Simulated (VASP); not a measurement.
Consider the following.

```xyz
10
Lattice="4.5074 0.0000 0.0000 -2.2537 3.9035 0.0000 0.0000 0.0000 24.3296" Properties=species:S:1:pos:R:3 pbc="T T T"
W     -2.2537     3.9035     8.2985
W      2.2537     1.3012     9.0208
W      0.0000     2.6023     9.7125
W      4.5074     0.0000    10.8017
W      2.2537     1.3012    11.6731
W      0.0000     2.6023    12.6565
W      0.0000     0.0000    13.5279
W      2.2537     1.3012    14.6171
W      0.0000     2.6023    15.3088
W      0.0000     0.0000    16.0311
```

Calculation: PBE GGA, VASP's PBE PAW potentials (set 64) (plane waves; VASP 6.6.1). Run with PREC = Normal, 400 eV cut-off, 7×7×1 Γ-centred mesh, first-order Methfessel-Paxton smearing of 0.10 eV, potentials W_sv.

Unless said otherwise, spin-orbit coupling is left out, though it shifts the bands of the heavy elements here.

Task: What does the run give for the energy per atom (σ→0), band gap (on the k-mesh) with the smallest direct gap where there is one?

Result: 
```json
{
 "band gap (on the k-mesh)": "none (metal, semimetal or under 0.01 eV)",
 "energy per atom (σ→0)": "-12.164 eV/atom"
}
```

The cell is a thin slab with vacuum, built from W (bcc): (111) face.
